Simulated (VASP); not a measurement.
Level of theory: PBE GGA with spin-orbit coupling, VASP's PBE PAW potentials (set 64) (plane waves; VASP 6.6.1).

A VASP calculation is set up with these files.

### KPOINTS
```
K-points
0
gamma
 6 6 6
0 0 0
```

File POSCAR:
```
Mg2Sn
1
    0.0000000000     3.3800000000     3.3800000000
    3.3800000000     0.0000000000     3.3800000000
    3.3800000000     3.3800000000     0.0000000000
Mg Sn
2 1
Direct
  0.2500000000   0.2500000000   0.2500000000
  0.7500000000   0.7500000000   0.7500000000
  0.0000000000   0.0000000000   0.0000000000
```

### INCAR
```
SYSTEM  =  Mg2Sn
PREC  =  Accurate; ENCUT  =  400; LREAL  =  F
LASPH  =  T
EDIFF  =  1E-6; NELM  =  100; ALGO  =  Normal
LMAXMIX  =  4
ISMEAR  =  0; SIGMA  =  0.05
GGA  =  PE; GGA_COMPAT  =  F
MAGMOM  =  0 0 0 0 0 0 0 0 0
LSORBIT  =  T
ISIF  =  2
LWAVE  =  F; LCHARG  =  F
```

POTCAR, in this order: Mg Sn_d (PBE.64 set). Program: vasp_ncl.

Problem. What will the output report for the number of irreducible k-points (NKPTS), number of bands (NBANDS), largest plane-wave count, number of space-group operations, FFT grid (NGX, NGY, NGZ)?

Solution. 
```
Item                                           Value
--------------------------------------  ------------
number of irreducible k-points (NKPTS)            16
number of bands (NBANDS)                          26
largest plane-wave count                        2840
number of space-group operations                  48
FFT grid (NGX, NGY, NGZ)                32 × 32 × 32
```

The compound is Mg2Sn in the antifluorite structure. The cell was not relaxed at this level. The run is one of a series of settings (GGA_COMPAT = .FALSE., LSORBIT = .TRUE., MAGMOM = 0 0 0 0 0 0 0 0 0, program vasp_ncl against the base run), some of them coarse on purpose.
